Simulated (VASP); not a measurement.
All values below come from PBE GGA, VASP's PBE PAW potentials (set 64) (plane waves; VASP).

VASP input:

**INCAR**
```
# general
SYSTEM  = VN
PREC    = Accurate
ENCUT   = 620
LREAL   = .False.   # projection in real space or not
LASPH   = .True.   # aspherical one-centre terms

# electronic loop
EDIFF   = 1E-6
NELM    = 100   # most electronic steps
ALGO    = Normal
LMAXMIX = 4   # l cut-off of mixed one-centre charges

# smearing
ISMEAR  = 1   # Methfessel-Paxton
SIGMA   = 0.1   # width (eV)

# functional
GGA     = PE   # PBE

# ions
IBRION  = 2   # conjugate gradients
NSW     = 40   # most ionic steps
ISIF    = 3   # ions, shape and volume
EDIFFG  = -0.02   # ionic stop
PSTRESS = 50

# output
LWAVE   = .False.
LCHARG  = .False.
```

**KPOINTS**
```
Automatic mesh
0
Gamma
15 15 15
0 0 0
```

**POSCAR**
```
VN
1
    0.0000000000     2.0600441782     2.0600441782
    2.0600441782     0.0000000000     2.0600441782
    2.0600441782     2.0600441782     0.0000000000
V N
1 1
Direct
  0.0000000000   0.0000000000   0.0000000000
  0.5000000000   0.5000000000   0.5000000000
```

POTCAR, in this order: V_sv N (PBE.64 set). Program: vasp_std.

Task: What does the run give for the energy per atom (σ→0), volume per atom, band gap (on the k-mesh)?

Result: 
* **energy per atom (σ→0)**: -9.649 eV/atom
* **band gap (on the k-mesh)**: none (metal, semimetal or under 0.01 eV)
* **volume per atom**: 8.60 Å³/atom

### OSZICAR
```
...
DAV:   2    -0.193564808813E+02    0.93546E-01   -0.83444E-01  3141   0.145E+01    0.173E+00
DAV:   3    -0.193025266348E+02    0.53954E-01   -0.15078E-01  3589   0.510E+00    0.708E-01
DAV:   4    -0.192989518057E+02    0.35748E-02   -0.23092E-02  3340   0.182E+00    0.271E-01
DAV:   5    -0.192987800437E+02    0.17176E-03   -0.14297E-03  3433   0.425E-01    0.136E-01
DAV:   6    -0.192986362871E+02    0.14376E-03   -0.69582E-04  3396   0.313E-01    0.513E-02
DAV:   7    -0.192986340033E+02    0.22839E-05   -0.43400E-05  3165   0.992E-02    0.102E-02
DAV:   8    -0.192986345208E+02   -0.51755E-06   -0.13065E-06  1966   0.178E-02
   3 F= -.18761705E+02 E0= -.18761293E+02  d E =-.470713E-02
```

The compound is VN in the rock salt structure, which distorts at low temperature. This run relaxes it under an external pressure of 5 GPa. F and E0 in the last OSZICAR line therefore include the pressure–volume term, while the energy per atom given above leaves it out. Symmetry was kept, so distortions that lower it aren't found. The run is not spin-polarised, so no magnetic state was tried. VASP warned that the highest band is occupied, so more bands are needed.
